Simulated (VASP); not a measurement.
Calculation: HSE06 screened hybrid, VASP's PBE PAW potentials (set 64) (plane waves; VASP).

Input for VASP

**INCAR**
```
AEXX = 0.25
ALGO = Normal
EDIFF = 1E-6
ENCUT = 345
GGA = PE
HFSCREEN = 0.2
ISIF = 2
ISMEAR = -1
ISYM = 3
LASPH = .True.
LCHARG = .False.
LHFCALC = .True.
LMAXMIX = 4
LREAL = .False.
LWAVE = .False.
NELM = 100
PREC = Accurate
PRECFOCK = Fast
SIGMA = 0.05
SYSTEM = PbSe
```

### KPOINTS
```
Automatic
0
G
 5 5 5
0 0 0
```

### POSCAR
```
PbSe
1
    0.0000000000     3.1356420000     3.1356420000
    3.1356420000     0.0000000000     3.1356420000
    3.1356420000     3.1356420000     0.0000000000
Pb Se
1 1
Direct
  0.0000000000   0.0000000000   0.0000000000
  0.5000000000   0.5000000000   0.5000000000
```

POTCAR, in this order: Pb_d Se (PBE.64 set). Program: vasp_std.

At this cut-off the stress carries a Pulay error, which pulls relaxed volumes low.

Question: Estimate the energy per atom (σ→0), pressure.

Answer: 
energy per atom (σ→0): -4.876 eV/atom
pressure: -25.9 kbar

OSZICAR:
```
...
DAV:  12    -0.975156407891E+01    0.29400E-04   -0.74901E-05   348   0.715E-02    0.613E-02
DAV:  13    -0.975156932861E+01   -0.52497E-05   -0.39576E-05   334   0.478E-02    0.357E-02
DAV:  14    -0.975157816847E+01   -0.88399E-05   -0.11106E-05   328   0.303E-02    0.229E-02
DAV:  15    -0.975158339810E+01   -0.52296E-05   -0.32209E-06   328   0.177E-02    0.158E-02
DAV:  16    -0.975158616545E+01   -0.27673E-05   -0.13208E-06   234   0.109E-02    0.111E-02
DAV:  17    -0.975158751862E+01   -0.13532E-05   -0.65329E-07   230   0.744E-03    0.796E-03
DAV:  18    -0.975158816228E+01   -0.64365E-06   -0.27929E-07   188   0.462E-03
   1 F= -.97515882E+01 E0= -.97515882E+01  d E =-.167369E-07
```

The structure is rock-salt PbSe from a computed database's entry, with the cell rescaled, so the pressure reflects the chosen volume; how it stands against other phases isn't given here. The cell was not relaxed at this level. The run is one of a series of settings (ENCUT = 345 against the base run), some of them coarse on purpose.
